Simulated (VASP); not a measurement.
The cell holds one Si (diamond) (110) slab, with vacuum along c, ions free to move until forces fall under 0.03 eV/Å, no reconstruction beyond this cell, dipole correction on.

```
Si
1.0
    5.46854     0.00000     0.00000
    0.00000     3.86684     0.00000
    0.00000     0.00000    30.57105
Si
16
Direct
  0.14242   0.00000   0.71394
  0.35758   0.50000   0.71394
  0.63276   0.50000   0.65732
  0.86724   0.00000   0.65732
  0.12595   0.00000   0.59502
  0.37405   0.50000   0.59502
  0.62504   0.50000   0.53165
  0.87496   0.00000   0.53165
  0.12504   0.00000   0.46835
  0.37496   0.50000   0.46835
  0.62595   0.50000   0.40498
  0.87405   0.00000   0.40498
  0.13276   0.00000   0.34268
  0.36724   0.50000   0.34268
  0.64242   0.50000   0.28606
  0.85758   0.00000   0.28606
```

Calculation: PBE GGA, VASP's PBE PAW potentials (set 64) (plane waves; VASP). Numerical set-up: 400 eV cut-off, 5×7×1 Γ-centred mesh, first-order Methfessel-Paxton smearing of 0.10 eV, potentials Si.

Slab and bulk use different k-meshes, so the surface energy is good to a few per cent at best.

### Question
Predict its surface energy, work function, band gap (on the k-mesh).

### Answer

```json
{
 "surface_energy": "110 meV/Å²",
 "work_function": "4.76 eV",
 "band gap (on the k-mesh)": "none (metal, semimetal or under 0.01 eV)"
}
```

The cell is a thin slab with vacuum, built from Si (diamond): (110) face.
